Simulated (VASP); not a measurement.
# SrTiO3 in VASP: how settings move the PBE single point, part 2 of 2

VASP 6.6.1, plane waves, PAW; reference level PBE.

## (6) Try 4

The input, INCAR:

```
SIGMA = 0.020000
EDIFF = 1.00e-07
GGA = PE
PREC = Accurate
IBRION = -1
ISIF = 2
ISMEAR = -1
NBANDS = 28
NSW = 0
LASPH = .TRUE.
LCHARG = .FALSE.
LWAVE = .FALSE.
LREAL = .FALSE.
NELM = 89
ENCUT = 80
```

The input, KPOINTS:

```
KPOINTS created by Atomic Simulation Environment
0
Gamma
6 6 6
0 0 0
```

The input, POSCAR:

```
Sr Ti O
 1.0000000000000000
     4.0631255615999997    0.0000000000000000    0.0000000000000000
     0.0000000000000000    4.0631255615999997    0.0000000000000000
     0.0000000000000000    0.0000000000000000    3.8235624553999998
 Sr  Ti  O
   1   1   3
Cartesian
  0.0000000000000000  0.0000000000000000  0.0000000000000000
  2.0315627807999999  2.0315627807999999  1.9117812277000004
  2.0315627807999999  2.0315627807999999  0.0000000000000000
  2.0315627807999999  0.0000000000000000  1.9117812277000004
  0.0000000000000000  2.0315627807999999  1.9117812277000004
```

Launch:

```
> mpirun -np 1 vasp_std
```

Printed to the terminal (iteration lines stand in OSZICAR):

```text
POSCAR found type information on POSCAR SrTiO
 POSCAR found :  3 types and       5 ions
 LDA part: xc-table for (Slater+PW92), standard interpolation
 POSCAR, INCAR and KPOINTS ok, starting setup
 FFT: planning ... GRIDC
 FFT: planning ... GRID_SOFT
 FFT: planning ... GRID
 WAVECAR not read
 entering main loop
```

OSZICAR:

```text
N       E                     dE             d eps       ncg     rms          rms(c)
DAV:   1    -0.139150646575E+02   -0.13915E+02   -0.62584E+03  2844   0.361E+02
DAV:   2    -0.841354750683E+02   -0.70220E+02   -0.68772E+02  2552   0.121E+02
DAV:   3    -0.853990132016E+02   -0.12635E+01   -0.12617E+01  2716   0.149E+01
DAV:   4    -0.854024808424E+02   -0.34676E-02   -0.34674E-02  2564   0.634E-01
DAV:   5    -0.854024932147E+02   -0.12372E-04   -0.12372E-04  2668   0.301E-02    0.321E+02
DAV:   6    -0.109977640944E+02    0.74405E+02   -0.54743E+01  2696   0.436E+01    0.183E+02
DAV:   7     0.842995293359E+01    0.19428E+02   -0.34805E+01  2804   0.327E+01    0.196E+01
DAV:   8     0.841739168523E+01   -0.12561E-01   -0.17086E+00  2432   0.495E+00    0.742E+00
DAV:   9     0.846728584366E+01    0.49894E-01   -0.20470E-01  2512   0.240E+00    0.131E+00
DAV:  10     0.846772842452E+01    0.44258E-03   -0.60487E-03  2404   0.372E-01    0.348E-01
DAV:  11     0.846656125828E+01   -0.11672E-02   -0.11522E-03  2420   0.186E-01    0.420E-01
DAV:  12     0.846667690494E+01    0.11565E-03   -0.28338E-04  2492   0.891E-02    0.333E-02
DAV:  13     0.846667605911E+01   -0.84583E-06   -0.11462E-05  2424   0.182E-02    0.114E-02
DAV:  14     0.846667561552E+01   -0.44359E-06   -0.44036E-07  2384   0.288E-03    0.118E-02
DAV:  15     0.846667571365E+01    0.98133E-07   -0.21282E-08  1480   0.721E-04
   1 F= 0.84666757E+01 E0= 0.84668695E+01  d E =-.387671E-03
```

From OUTCAR:

```text
k-points           NKPTS =     40   k-points in BZ     NKDIM =     40   number of bands    NBANDS=     28

   NELECT =      40.0000    total number of electrons

   dimension x,y,z NGX =    12 NGY =   12 NGZ =   12
   dimension x,y,z NGXF=    24 NGYF=   24 NGZF=   24

  energy-cutoff  :       80.00
  volume of cell :       63.12
      direct lattice vectors                 reciprocal lattice vectors
     4.063125562  0.000000000  0.000000000     0.246115948  0.000000000  0.000000000
     0.000000000  4.063125562  0.000000000     0.000000000  0.246115948  0.000000000
     0.000000000  0.000000000  3.823562455     0.000000000  0.000000000  0.261536201

 k-points in reciprocal lattice and weights: KPOINTS created by Atomic Simulation Env
   0.00000000  0.00000000  0.00000000       0.005
   0.16666667  0.00000000  0.00000000       0.019
   0.33333333  0.00000000  0.00000000       0.019
   0.50000000  0.00000000  0.00000000       0.009
   0.16666667  0.16666667  0.00000000       0.019
   0.33333333  0.16666667  0.00000000       0.037
   0.50000000  0.16666667  0.00000000       0.019
   0.33333333  0.33333333  0.00000000       0.019
[... 32 more k-points ...]

 E-fermi :   8.5053

 k-point     1 :       0.0000    0.0000    0.0000
  band No.  band energies     occupation
      1     -68.9296      2.00000
      2     -30.9638      2.00000
      3     -29.6851      2.00000
      4     -27.8995      2.00000
      5     -27.8995      2.00000
      6     -20.1710      2.00000
      7     -18.8682      2.00000
      8     -18.6557      2.00000
      9      -8.2457      2.00000
     10      -7.8116      2.00000
     11      -7.8116      2.00000
     12       1.5014      2.00000
     13       2.1481      2.00000
     14       2.1481      2.00000
     15       5.0868      2.00000
     16       5.8709      2.00000
     17       5.8709      2.00000
     18       6.6609      2.00000
     19       6.9319      2.00000
     20       6.9319      2.00000
     21       9.0019      0.00000
     22       9.0019      0.00000
     23       9.4530      0.00000
     24      11.0779      0.00000
     25      12.2591      0.00000
     26      12.2714      0.00000
     27      13.0401      0.00000
     28      13.4923      0.00000

[... the tables of k-points 2 to 40 left out ...]

  Total     -475.0719577   -475.0719577   -465.1095996      0.0000000      0.0000000      0.0000000
  in kB   -12058.1672391 -12058.1672391 -11805.3049546      0.0000000      0.0000000      0.0000000
  external PRESSURE =  -11973.8798109 kB  Pullay stress =       0.0000000 kB

 POSITION                                       TOTAL-FORCE (eV/Angst)
 -----------------------------------------------------------------------------------
      0.00000      0.00000      0.00000         0.000000      0.000000      0.000000
      2.03156      2.03156      1.91178         0.000000      0.000000      0.000000
      2.03156      2.03156      0.00000         0.000000      0.000000      0.000000
      2.03156      0.00000      1.91178         0.000000      0.000000      0.000000
      0.00000      2.03156      1.91178         0.000000      0.000000      0.000000
 -----------------------------------------------------------------------------------
    total drift:                                0.000000     -0.000000      0.000000

  FREE ENERGIE OF THE ION-ELECTRON SYSTEM (eV)
  ---------------------------------------------------
  free  energy   TOTEN  =         8.4666757137 eV

  energy  without entropy=        8.4670633843  energy(sigma->0) =        8.46686955
```

Run time: 6.3 s. Hardware: 1 MPI rank of Intel Xeon Platinum 8488C, shared host; peak memory 0.11 GiB.

Changed: ENCUT = 80. VASP runs to the end. Against the reference the energy moves by +9.69 eV/atom; the pressure goes from -4.0 to -1197.4 GPa, the gap on the mesh goes from 1.67 to -2.32 eV.

ENCUT lies far under what the datasets need, so the plane waves can't carry the valence orbitals. The result is off the reference.

Fix: raise ENCUT to the datasets' recommended value or above.

## (7) Side by side

This closing draws on all 2 parts.

| run | changed | ending | energy change (meV/atom) | pressure (GPa) | gap on the mesh (eV; negative: overlap) | electronic steps | time | usable |
| --- | --- | --- | --- | --- | --- | --- | --- | --- |
| ref. | – | converged | 0 | -4.0 | 1.67 | 19 | 64 s | yes |
| 1 | LDAU = .TRUE., LDAUTYPE = 2, LDAUL = -1 2 -1, LDAUU = 0 6.0 0, LDAUJ = 0 0 0, LMAXMIX = 4, LASPH = .FALSE., PREC = High, NELM = 65 | converged | – | 0.9 | 2.47 | 17 | 52 s | yes |
| 2 | ISMEAR = 2, SIGMA = 0.005, NELM = 65 | converged | 0.0 | -4.0 | 1.67 | 19 | 71 s | yes |
| 3 | LDAU = .TRUE., LDAUTYPE = 2, LDAUL = -1 2 -1, LDAUU = 0 6.0 0, LDAUJ = 0 0 0, LMAXMIX = 4, NELM = 55 | converged | – | 0.9 | 2.47 | 17 | 69 s | yes |
| 4 | ENCUT = 80 | converged | 9689.0 | -1197.4 | -2.32 | 15 | 6.3 s | no |

**Reading.** Of 4 altered inputs, 1 ended normally on a faulty or unsound input, 3 gave usable results.
